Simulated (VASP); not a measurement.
Computed with vdW-DF2, VASP's PBE PAW potentials (set 64) (plane waves; VASP).

VASP input:

INCAR:
```
AGGAC = 0.0
ALGO = Normal
EDIFF = 1E-7
ENCUT = 520
GGA = ML
ISIF = 2
ISMEAR = 1
LASPH = .TRUE.
LCHARG = .FALSE.
LMAXMIX = 4
LREAL = .FALSE.
LUSE_VDW = .TRUE.
LWAVE = .FALSE.
NELM = 100
PREC = Accurate
SIGMA = 0.1
SYSTEM = TiN
ZAB_VDW = -1.8867
```

POSCAR:
```
TiN
1
    0.0000000000     2.2054919953     2.2054919953
    2.2054919953     0.0000000000     2.2054919953
    2.2054919953     2.2054919953     0.0000000000
Ti N
1 1
Direct
  0.0000000000   0.0000000000   0.0000000000
  0.5000000000   0.5000000000   0.5000000000
```

**KPOINTS**
```
Regular mesh
0
gamma
 14 14 14
0 0 0
```

POTCAR, in this order: Ti_sv N (PBE.64 set). Program: vasp_std.

What VASP printed:

**OSZICAR**
```
       N       E                     dE             d eps       ncg     rms          rms(c)
DAV:   1     0.149190026540E+03    0.14919E+03   -0.90773E+03  2496   0.166E+03
DAV:   2    -0.593958575983E+01   -0.15513E+03   -0.14811E+03  2604   0.412E+02
DAV:   3    -0.199013963851E+02   -0.13962E+02   -0.13622E+02  3072   0.121E+02
DAV:   4    -0.205706706432E+02   -0.66927E+00   -0.66274E+00  3572   0.255E+01
DAV:   5    -0.205880144383E+02   -0.17344E-01   -0.17335E-01  3108   0.375E+00    0.168E+01
DAV:   6    -0.151811489104E+02    0.54069E+01   -0.44796E+01  3280   0.709E+01    0.829E+00
DAV:   7    -0.144970479395E+02    0.68410E+00   -0.77892E+00  3436   0.315E+01    0.425E+00
DAV:   8    -0.144695431615E+02    0.27505E-01   -0.15002E-01  2716   0.428E+00    0.358E+00
DAV:   9    -0.144489810077E+02    0.20562E-01   -0.87106E-01  3316   0.104E+01    0.177E+00
DAV:  10    -0.144091668761E+02    0.39814E-01   -0.17340E-01  2940   0.457E+00    0.609E-01
DAV:  11    -0.144083061668E+02    0.86071E-03   -0.72389E-03  2916   0.102E+00    0.445E-01
DAV:  12    -0.144068213997E+02    0.14848E-02   -0.11080E-02  3312   0.122E+00    0.134E-01
DAV:  13    -0.144066674383E+02    0.15396E-03   -0.13887E-03  3144   0.422E-01    0.283E-02
DAV:  14    -0.144066667228E+02    0.71552E-06   -0.91199E-05  2792   0.119E-01    0.178E-02
DAV:  15    -0.144066668882E+02   -0.16540E-06   -0.31671E-06  3208   0.168E-02    0.129E-02
DAV:  16    -0.144066671384E+02   -0.25029E-06   -0.61849E-06  2916   0.197E-02    0.191E-03
DAV:  17    -0.144066675513E+02   -0.41283E-06   -0.24923E-06  3044   0.177E-02    0.344E-03
DAV:  18    -0.144066674179E+02    0.13342E-06   -0.77680E-07  3224   0.114E-02    0.310E-04
DAV:  19    -0.144066676697E+02   -0.25188E-06   -0.27103E-08  1284   0.213E-03    0.214E-04
DAV:  20    -0.144066676829E+02   -0.13132E-07   -0.27795E-09  1284   0.646E-04
   1 F= -.14406668E+02 E0= -.14406613E+02  d E =-.164926E-03
```

OUTCAR:
```
------------------------ aborting loop because EDIFF is reached ----------------------------------------
  FORCE on cell =-STRESS in cart. coord.  units (eV):
  Direction    XX          YY          ZZ          XY          YZ          ZX
  --------------------------------------------------------------------------------------
  Total       -1.6732578     -1.6732578     -1.6732578      0.0000000      0.0000000     -0.0000000
  in kB     -124.9473305   -124.9473305   -124.9473305      0.0000000      0.0000000     -0.0000000
  external PRESSURE =    -124.9473305 kB  Pullay stress =       0.0000000 kB
  volume of cell :       21.46
      direct lattice vectors                 reciprocal lattice vectors
     0.000000000  2.205491995  2.205491995    -0.226706785  0.226706785  0.226706785
     2.205491995  0.000000000  2.205491995     0.226706785 -0.226706785  0.226706785
     2.205491995  2.205491995  0.000000000     0.226706785  0.226706785 -0.226706785
 POSITION                                       TOTAL-FORCE (eV/Angst)
 -----------------------------------------------------------------------------------
      0.00000      0.00000      0.00000         0.000000     -0.000000      0.000000
      2.20549      2.20549      2.20549         0.000000      0.000000      0.000000
 -----------------------------------------------------------------------------------
    total drift:                                0.000000     -0.000000     -0.000000
  FREE ENERGIE OF THE ION-ELECTRON SYSTEM (eV)
  ---------------------------------------------------
  free  energy   TOTEN  =       -14.4066676829 eV

  energy  without entropy=      -14.4065027570  energy(sigma->0) =      -14.40661271
```
(Selected blocks of OUTCAR.)

The compound is TiN in the rock salt structure. This cell is one point of a volume scan, at 1.06 of the reference volume. The electron count is odd and the run is not spin-polarised, which forces a metal.
